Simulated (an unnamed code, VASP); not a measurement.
# BSe: VASP beside the unnamed code

```xyz
2
Lattice="0.0000 2.4375 2.4375 2.4375 0.0000 2.4375 2.4375 2.4375 0.0000" Properties=species:S:1:pos:R:3 pbc="T T T"
B     2.4375    2.4375    2.4375
Se    0.0000    0.0000    0.0000
```

The cell was built by a generator and needn't be a form met in nature.

Alike in both runs: task single point; functional PBE; k mesh 9 × 9 × 9; no spin polarisation.

```csv
,VASP,unnamed code
version,VASP 6.6.1,unnamed code
potentials or method,"VASP PAW PBE potentials, release 64 (B, Se)",PAW plane waves
plane-wave cutoff (eV),520,420
occupations,"methfessel-paxton of order 1, width 0.1034 eV","cold, width 0.1034 eV"
valence electrons in the cell,9,19
```

|  | VASP | unnamed code | unnamed code less VASP |
| --- | --- | --- | --- |
| pressure (GPa) | -9.7 | -9.7 | -0.04 |

The two sets of potentials don't hold the same shells in valence.
